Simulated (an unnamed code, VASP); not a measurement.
# InAs (honeycomb InAs, 3 layers, AB stacking): VASP beside the unnamed code

One calculation is typed for both programs; each brings its own data sets. How far apart do they land? Of the first pair: The structure shown is the start of the unnamed-code relaxation below; VASP solves that cell, so the two are compared at the walk's first step.

Calculated with the unnamed code; plane waves, with VASP 6.6.1 beside it; PBE with D3(BJ).

### Step 1. The structure

The cell holds 6 atoms: 3 As and 3 In. Its edges and angles: a = 4.360 Å, b = 4.360 Å, c = 25.580 Å, α = 90.0°, β = 90.0°, γ = 120.0°. Vacuum lies along c.

### Step 2. The unnamed code: relaxation, PBE with D3(BJ)

The unnamed code runs on its default PAW (the set named soft_2) files.

The two programs are compared at the cell with which this relaxation starts, whose forces are those of its first step.

File input.yaml:

```yaml
crystal:
  lattice:
    - [4.36, 0.0, 0.0]
    - [-2.18, 3.7758707605, 0.0]
    - [0.0, 0.0, 25.58]
  atoms:
    - { symbol: As, position: [0.6666666667, 0.3333333333, 0.3322908522] }
    - { symbol: In, position: [0.3333333333, 0.6666666667, 0.3580922596] }
    - { symbol: As, position: [0.0, 0.0, 0.4870992963] }
    - { symbol: In, position: [0.6666666667, 0.3333333333, 0.5129007037] }
    - { symbol: As, position: [0.6666666667, 0.3333333333, 0.6419077404] }
    - { symbol: In, position: [0.3333333333, 0.6666666667, 0.6677091478] }
kpoints:
  mp_grid: { grid: [6, 6, 1] }
hamiltonian:
  xc: pbe
  dispersion: d3bj
scf:
  occupations: { method: fermi_dirac, width: 0.05 }
  convergence: { dr2_threshold: 1.0e-08 }
efield:
  axis: 3
  dipole_correction: true
  ramp_position: 0.97
  ramp_width: 0.04
relax:
  f_tol: 0.01
  cell: { fix: [c, alpha, beta] }
output:
  write_potential: true
  write_density: true
  volumetric_format: npy
```

On the command line:

```
> dft run input.yaml --threads 4 --pin off --max-ram 8192MiB --backend cpu --events-out ev --progress --plain --runs-dir out
```

Numbers of over 12 decimals in the logs are rounded to 6 here.

The log of the run:

```text
Warning: relax.cell: scf.convergence.dr2_threshold = 1e-8 eV is looser than the 6e-10 eV advised for a relaxation that steers and ends on the stress (1e-10 eV for each atom of the cell: 6). What an SCF threshold leaves in a stress goes as its square root, and in the free energy as the threshold itself, and one threshold admits the most on a small cell: [figures from the program's tests cut] Set scf.convergence.dr2_threshold to 6e-10 eV or tighter. The threshold is an SCF's pass mark: one that does not reach it within its budget of iterations ends unconverged, or closes short of it on a stop that the run arms, and scf.convergence.dr2_threshold's page says what that costs each kind of run
Engine: dft, aarch64-unknown-linux-gnu
Pseudopotentials: kind: paw
Pseudopotential: As, paw, valence charge 15, recommended cutoff 420 eV (normal), As.paw
Pseudopotential: In, paw, valence charge 13, recommended cutoff 420 eV (normal), In.paw
Functional definition: PBE
  parameter kappa = 0.804
  parameter beta = 0.066725
  exchange = pbe_x(kappa = kappa, mu = beta*pi^2/3)
  correlation = pbe_c(beta = beta)
Crystal: 6 atoms, lattice volume = 421.118 Å³
Basis set: ecut = 420 eV, 8335 PW (Γ), exchange–correlation on 60×60×360 points (8 copies of the dense FFT grid, shifted against one another)
Bands: 51, of which v1, the nominal top of the filled ones, is band 42 counted from 1 (41 counted from 0)
Symmetry: 6 space group operations
Space group: P3m1 (ITA 156), of the structure as read, at distance tolerance 7.5e-5 Å
k-points: 7 of 36 (time reversal used)
Non-local potential: As, projectors of the file, l = 0: 2, l = 1: 2, l = 2: 3, l = 3: 1
Non-local potential: In, projectors of the file, l = 0: 2, l = 1: 2, l = 2: 2, l = 3: 2
PAW form: soft (Blöchl's): semilocal exchange-correlation on the pseudo side does not see the compensation charge
PAW one-centre angular grid: As, 590 points (default); XC on 64 Gauss nodes
PAW one-centre angular grid: In, 590 points (default); XC on 64 Gauss nodes
Initial density: superposition of atomic densities (neutral atoms: chi_scale 0, normalization atom), corrected by the library's trained network
Initial wavefunctions: pseudopotential atomic-orbital guess
Functional: x = pbe(κ = 0.804, μ = 0.219515), c = pbe(β = 0.066725)
SCF iter   1: F=—  HF=-31362.644866 eV  |F-HF|=—  |Δ(HF+E_count)|=         —  Δρ=2.46e-3  dr2=4.40e-1  ethr=1.77e-3  p=0.126 e·Å  D=5.43e-2 V/Å  ΔV_dip=-1.39 eV  dr2_dipole=2.01e-1  V_vac-E_F(+/−)=3.76/5.15 eV  ⟨swp⟩=7.7  Hψ=1498  notcnv=0  defer=3
efield: sawtooth ramp at fractional position 0.9700 (set: `efield.ramp_position`, or a place that a band, a saddle search or an elastic batch's reference lends), width 0.0400; the density the first Hamiltonian is built on has a dipole p = 0.126 e·Å; the dipole correction subtracts the counter field D = 5.43e-2 V/Å, which shifts the + side's vacuum level by -1.39 eV against the − side's; the planar-averaged density in the ramp window peaks in size at 2.0e-5 e/Å³
preconditioner: auto → Resta (q_TF=auto, 2.085 Å⁻¹)  ε∞=2.0  [insulator: Δε(μ)=0.543 eV  Ē_g=13.255 eV  σ=0.050 eV  W_gap=0.98  n_scr=82 (ndim 8)  ℏωp=13.3 eV  f_vac=0.534  D(μ)=0.03/eV (n_scr^D=0)  ε∞_Penn≈2.0  vacuum switching on, ρ_ref=1.3e-2 e/Å³]
SCF iter   2: F=—  HF=-31363.862736 eV  |F-HF|=—  |Δ(HF+E_count)|=    1.22e0  Δρ=2.04e-2  dr2=6.79e1  ethr=5.24e-4  p=0.388 e·Å  D=1.67e-1 V/Å  ΔV_dip=-4.26 eV  dr2_dipole=4.33e1  V_vac-E_F(+/−)=1.91/6.18 eV  ⟨swp⟩=3.7  Hψ=654  notcnv=0  defer=18  recentre
preconditioner: auto → LDOS  [insulator: Δε(μ)=0.116 eV  Ē_g=12.952 eV  σ=0.050 eV  W_gap=0.52  n_scr=82 (ndim 8)  ℏωp=13.3 eV  f_vac=0.534  D(μ)=3.97/eV (n_scr^D=10)  ε∞_Penn≈2.1  β→1.0]
SCF iter   3: F=—  HF=-31362.636726 eV  |F-HF|=—  |Δ(HF+E_count)|=    1.23e0  Δρ=2.19e-3  dr2=3.85e-1  ethr=5.24e-4  p=0.131 e·Å  D=5.63e-2 V/Å  ΔV_dip=-1.44 eV  dr2_dipole=1.83e-1  V_vac-E_F(+/−)=3.74/5.18 eV  ⟨swp⟩=3.1  Hψ=632  notcnv=0  defer=13
SCF iter   4: F=—  HF=-31362.611819 eV  |F-HF|=—  |Δ(HF+E_count)|=   2.49e-2  Δρ=1.68e-3  dr2=2.29e-1  ethr=4.59e-4  p=0.151 e·Å  D=6.50e-2 V/Å  ΔV_dip=-1.66 eV  dr2_dipole=1.09e-1  V_vac-E_F(+/−)=3.63/5.30 eV  ⟨swp⟩=1.3  Hψ=415  notcnv=0  defer=12
SCF iter   5: F=—  HF=-31362.590212 eV  |F-HF|=—  |Δ(HF+E_count)|=   2.16e-2  Δρ=7.71e-4  dr2=2.59e-2  ethr=2.73e-4  p=0.176 e·Å  D=7.57e-2 V/Å  ΔV_dip=-1.94 eV  dr2_dipole=1.22e-2  V_vac-E_F(+/−)=3.50/5.44 eV  ⟨swp⟩=2.1  Hψ=382  notcnv=0  defer=15
[...]
SCF iter   5: F=—  HF=-31362.786016 eV  |F-HF|=—  |Δ(HF+E_count)|=   2.44e-5  Δρ=5.21e-6  dr2=2.10e-7  ethr=1.22e-8  p=0.203 e·Å  D=8.81e-2 V/Å  ΔV_dip=-2.25 eV  dr2_dipole=7.97e-8  V_vac-E_F(+/−)=3.19/5.44 eV  ⟨swp⟩=2.0  Hψ=477  notcnv=0
SCF iter   6: F=—  HF=-31362.786096 eV  |F-HF|=—  |Δ(HF+E_count)|=   7.98e-5  Δρ=1.55e-6  dr2=3.25e-8  ethr=2.50e-10  p=0.203 e·Å  D=8.81e-2 V/Å  ΔV_dip=-2.25 eV  dr2_dipole=7.32e-9  V_vac-E_F(+/−)=3.19/5.44 eV  ⟨swp⟩=2.6  Hψ=569  notcnv=0
SCF iter   7: F=-31362.786096 eV  HF=-31362.786096 eV  |F-HF|=5.85e-9  |Δ(HF+E_count)|=   2.86e-8  Δρ=5.56e-7  dr2=4.53e-9  ethr=1.19e-11  p=0.203 e·Å  D=8.81e-2 V/Å  ΔV_dip=-2.25 eV  dr2_dipole=1.11e-10  V_vac-E_F(+/−)=3.19/5.44 eV  ⟨swp⟩=8.9  Hψ=2179  notcnv=0
SCF 7 converged in 7 iterations: F = -31362.786096 eV  dr2 = 4.53e-9
relax step   7: F+E_penalty+E_count = -31362.78609573 eV  Δ(F+E_penalty+E_count) = -1.987e-4 eV  max|allowed force component| = 4.303e-3 eV/Å  Δτ_max = 0.0127 Å  P = -0.000 GPa  Ω = 417.436 Å³  energy of the carried Pulay correction = +2.994e-4 eV  fix = [c, alpha, beta]  reactions: c -0.005 GPa  (7 SCF iters, accepted)
Initial wavefunctions: pseudopotential atomic-orbital guess (no wavefunctions were taken with the density)
iter 1 solved again at ethr=3.17e-7 eV; its pass at ethr=3.10e-3 eV (dr2=2.66e-4 eV) is discarded
SCF iter   1: F=—  HF=-31362.785722 eV  |F-HF|=—  |Δ(HF+E_count)|=         —  Δρ=9.08e-6  dr2=7.71e-8  ethr=3.17e-7  p=0.203 e·Å  D=8.81e-2 V/Å  ΔV_dip=-2.25 eV  dr2_dipole=7.27e-10  V_vac-E_F(+/−)=3.19/5.44 eV  ⟨swp⟩=3.4  Hψ=2355  notcnv=0
efield: sawtooth ramp at fractional position 0.9700 (set: `efield.ramp_position`, or a place that a band, a saddle search or an elastic batch's reference lends), width 0.0400; the density the first Hamiltonian is built on has a dipole p = 0.203 e·Å; the dipole correction subtracts the counter field D = 8.81e-2 V/Å, which shifts the + side's vacuum level by -2.25 eV against the − side's; the planar-averaged density in the ramp window peaks in size at 5.9e-8 e/Å³
eigensolver tolerance schedule: the retry pair's looser diagonalisation over-reported the residual by 3449.58 of it (diagonalisation noise at 0.54 of the residual, at the tolerance the schedule requests for it); recorded, not acted on — ethr = c·dr2/N_el stays at c = 1.0e-1
preconditioner: auto → LDOS  [insulator: Δε(μ)=0.247 eV  Ē_g=13.243 eV  σ=0.050 eV  W_gap=0.71  n_scr=82 (ndim 8)  ℏωp=13.4 eV  f_vac=0.566  D(μ)=1.11/eV (n_scr^D=4)  ε∞_Penn≈2.0  β→1.0]
SCF iter   2: F=—  HF=-31362.785781 eV  |F-HF|=—  |Δ(HF+E_count)|=   5.91e-5  Δρ=4.40e-6  dr2=7.81e-8  ethr=9.18e-11  p=0.203 e·Å  D=8.81e-2 V/Å  ΔV_dip=-2.25 eV  dr2_dipole=7.90e-10  V_vac-E_F(+/−)=3.19/5.44 eV  ⟨swp⟩=3.0  Hψ=840  notcnv=0
SCF iter   3: F=—  HF=-31362.785781 eV  |F-HF|=—  |Δ(HF+E_count)|=   3.22e-8  Δρ=1.02e-6  dr2=1.20e-8  ethr=9.18e-11  p=0.203 e·Å  D=8.81e-2 V/Å  ΔV_dip=-2.25 eV  dr2_dipole=7.50e-10  V_vac-E_F(+/−)=3.19/5.44 eV  ⟨swp⟩=2.0  Hψ=650  notcnv=0
SCF iter   4: F=-31362.785781 eV  HF=-31362.785781 eV  |F-HF|=6.86e-9  |Δ(HF+E_count)|=  8.48e-10  Δρ=4.83e-7  dr2=6.05e-9  ethr=1.19e-11  p=0.203 e·Å  D=8.81e-2 V/Å  ΔV_dip=-2.25 eV  dr2_dipole=1.62e-9  V_vac-E_F(+/−)=3.19/5.44 eV  ⟨swp⟩=13.3  Hψ=2308  notcnv=0
SCF 8 converged in 4 iterations: F = -31362.785781 eV  dr2 = 6.05e-9
relax step   8: F+E_penalty+E_count = -31362.78578065 eV  Δ(F+E_penalty+E_count) = +3.151e-4 eV  max|allowed force component| = 4.329e-3 eV/Å  Δτ_max = 0.0000 Å  P = -0.000 GPa  Ω = 417.436 Å³  fix = [c, alpha, beta]  reactions: c -0.005 GPa  stress off target by 2.40e-3 GPa on what of the cell is left free  SCF on the basis re-selected at this cell (its energy is not comparable with the rows above)  (4 SCF iters)
basis re-selected at this cell: Δ(F+E_penalty+E_count) = +3.151e-4 eV, ΔP = +0.000 GPa vs the last step (what re-selecting the basis moved, of the pressure what is left beyond the Pulay correction that the steps carried, after the strain that the cell walked since its last selection, with what the two solves' SCF thresholds leave and, on support functions, any second-order correction that the steps lacked; it is no m [...]
SCF converged after 4 iterations
Free energy (F): -31362.785781 eV
Harris-Foulkes:  -31362.785781 eV  (|F-HF|=6.86e-9)
Internal energy: -31362.775086 eV  (E = F + TS)
E sigma→0 (E₀):  -31362.780433 eV
Entropy (-TS):   -0.010695 eV (-1.782 meV/atom)
Fermi energy:    0.550709 eV
Dipole field:    D = 0.088105 V/Å  (p = 0.203248 e·Å, saw-weighted, corrected)
Work function:   Φ+ = 3.1913 eV   Φ− = 5.4450 eV
Levels:          The Fermi level and band energies are counted from a zero that moves with the ramp; work functions are not
--- Per-component energies (eV) ---
  E_band       = -1555.006699
  E_kinetic    = 1034.118584
  E_local      = -70828.600517  (includes V_loc(G=0)·N_el)
  E_nonlocal   = -911.668689
  E_hartree    = 34947.640292
  E_xc         = -881.610965
  E_vxc        = -532.646457  (∫ρ·V_xc dr)
  E_paw        = -17967.699347  (= ΣΔE_a)
  E_vpaw       = -209.803295  (= ΣTr[D̂ρ^β])
  E_aug_tail   = 0.000103  (compensation charges beyond the density's cutoff)
  E_efield     = 0.008954  (sawtooth field / dipole correction)
  E_vefield    = -1.675588  (∫n·V_field dr)
  E_ewald      = 23246.497767
  E_disp       = -1.461267  (pairwise vdW)
  E_smearing   = -0.010695  (= −TS)
  E_closure    = -0.000000  (closes the sum)
  Σ components = -31362.785781   (vs F -31362.785781, Δ=0.00e0)
--- Forces (eV/Å), atoms counted from 1 ---
  atom   1  As     0.00000000     0.00000000    -0.00062046
  atom   2  In     0.00000000    -0.00000000    -0.00123907
  atom   3  As    -0.00000000     0.00000000     0.00115771
  atom   4  In     0.00000000    -0.00000000     0.00432519
  atom   5  As     0.00000000     0.00000000    -0.00283734
  atom   6  In     0.00000000    -0.00000000    -0.00080738
  max |Σ_I F_I| component: 2.14e-5 eV/Å
--- Stress (GPa, compression-positive) ---
        0.002401       0.000000       0.000000
        0.000000       0.002401      -0.000000
       -0.000000      -0.000000      -0.005213
  P = ⅓ Tr σ = -0.0001 GPa (-0.001 kbar)
--- Band table (eV; the first three rows and the last of 7) ---
  k-point 0: bands = [... 38 lower, 0.1448, 0.1448, 0.4509, 0.5003, 0.5003, 1.4072, 1.5402, 2.1683, ... 5 higher]
  k-point 1: bands = [... 38 lower, -0.9975, -0.3048, 0.1697, 0.2271, 1.1979, 2.0549, 2.5641, 2.7649, ... 5 higher]
  k-point 2: bands = [... 38 lower, -1.0133, -0.9359, -0.2815, 0.1506, 0.9477, 1.7993, 2.1044, 2.9815, ... 5 higher]
  k-point 6: bands = [... 38 lower, -2.1865, -1.7747, -0.0686, 0.3361, 0.7717, 2.1553, 3.1232, 4.0167, ... 5 higher]
--- Relaxed structure (7 steps of the walk, 7 accepted, 1 SCFs on fresh bases) ---
  F+E_penalty+E_count = -31362.78578065 eV   max|allowed force component| = 4.329e-3 eV/Å   (the final SCF, on the basis selected at the relaxed cell)
  cell:  # Å, volume = 417.4360 Å³
    - [4.340896, 0, 0]
    - [-2.170448, 3.759326, 0]
    - [0, 0, 25.58]
  atoms:
    - { symbol: As, position: [0.666667, 0.333333, 0.349086] }
    - { symbol: In, position: [0.333333, 0.666667, 0.378710] }
    - { symbol: As, position: [-2.46716227690889e-17, -1.8503717076816678e-17, 0.481706] }
    - { symbol: In, position: [0.666667, 0.333333, 0.514302] }
    - { symbol: As, position: [0.666667, 0.333333, 0.624919] }
    - { symbol: In, position: [0.333333, 0.666667, 0.651277] }
```

The job ended after 27 s (4 threads of Arm Neoverse V2, shared host; peak memory 0.82 GiB).

In the SCF lines HF is the Harris–Foulkes energy and dr2 the Hartree energy of the density residual, in eV; the loop may stop once dr2 is under the threshold and the program's other checks hold. Hψ counts applications of the Hamiltonian.

(Continued in part 2 of 2.)

[Lines on the potential files, build, host, timing and source positions are cut from VASP's logs without a mark.]

[Logs are printed without paths, hosts, clocks, repeated set-up lines and the standing remarks that a program may print on its own settings, such as how far it seeks lower states.]

[Hosts, paths, dates, database ids (printed as entryN), source tags and the programs' standing remarks are cut or masked in the printed files.]

[VASP runs that did not converge can be left out without a line of their own.]
